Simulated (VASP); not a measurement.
Consider the following.

```xyz
6
Lattice="4.4862 0.0000 0.0000 0.0000 4.4862 0.0000 0.0000 0.0000 3.1624" Properties=species:S:1:pos:R:3 pbc="T T T"
Ir     0.0000     0.0000     0.0000
Ir     2.2431     2.2431     1.5812
O      1.3848     1.3848     0.0000
O      3.6279     0.8583     1.5812
O      0.8583     3.6279     1.5812
O      3.1014     3.1014     0.0000
```

Method: PBEsol GGA, VASP's PBE PAW potentials (set 64) (plane waves; VASP 6.6.1). Settings: 600 eV cut-off, 10×10×14 Γ-centred mesh, first-order Methfessel-Paxton smearing of 0.10 eV, potentials Ir O.

Each row applies one change to this cell, which was relaxed at other settings and keeps the small stress of the first row; at a fixed cut-off the stress holds a Pulay part, so it need not integrate to ΔE exactly. Stress is in GPa, positive when the cell is compressed.

| change | ΔE (meV/atom) | σxx | σyy | σzz | largest shear component, with its sign (GPa) |
|---|---|---|---|---|---|
| none | 0.0 | -0.16 | -0.16 | -0.06 | 0.00 |
| isotropic strain of +0.5 % with the ions relaxed | 1.9 | -4.21 | -4.21 | -5.22 | 0.00 |
| isotropic strain of -0.5 % | 2.6 | 4.13 | 4.13 | 5.82 | 0.00 |
| isotropic strain of +1.0 % with the ions relaxed | 8.2 | -7.90 | -7.90 | -10.15 | 0.00 |
| isotropic strain of -1.0 % with the ions relaxed | [?] | [?] | [?] | [?] | [?] |
| isotropic strain of -1.5 % with the ions relaxed | 22.8 | 13.85 | 13.85 | 18.71 | 0.00 |
| isotropic strain of +2.0 % with the ions relaxed | 32.8 | -14.42 | -14.42 | -18.91 | 0.00 |
| isotropic strain of -2.0 % with the ions relaxed | 40.9 | 19.29 | 19.29 | 25.89 | 0.00 |
| isotropic strain of +2.5 % with the ions relaxed | 50.7 | -17.29 | -17.29 | -22.79 | 0.00 |
| isotropic strain of -2.5 % with the ions relaxed | 64.7 | 25.15 | 25.15 | 33.61 | 0.00 |
| isotropic strain of +3.0 % with the ions relaxed | 71.9 | -19.92 | -19.92 | -26.37 | 0.00 |
| isotropic strain of -3.0 % with the ions relaxed | [?] | [?] | [?] | [?] | [?] |

Problem. Complete the blanks.

Solution. 
- isotropic strain of -1.0 % with the ions relaxed, ΔE (meV/atom): 10.1
- isotropic strain of -1.0 % with the ions relaxed, σxx: 8.80
- isotropic strain of -1.0 % with the ions relaxed, σyy: 8.80
- isotropic strain of -1.0 % with the ions relaxed, σzz: 12.04
- isotropic strain of -1.0 % with the ions relaxed, largest shear component, with its sign (GPa): 0.00
- isotropic strain of -3.0 % with the ions relaxed, ΔE (meV/atom): 94.6
- isotropic strain of -3.0 % with the ions relaxed, σxx: 31.46
- isotropic strain of -3.0 % with the ions relaxed, σyy: 31.46
- isotropic strain of -3.0 % with the ions relaxed, σzz: 41.90
- isotropic strain of -3.0 % with the ions relaxed, largest shear component, with its sign (GPa): 0.00

Failed runs are left out, and for metals the shear rows, which the mesh's noise covers.

The compound is IrO2 in the rutile structure.
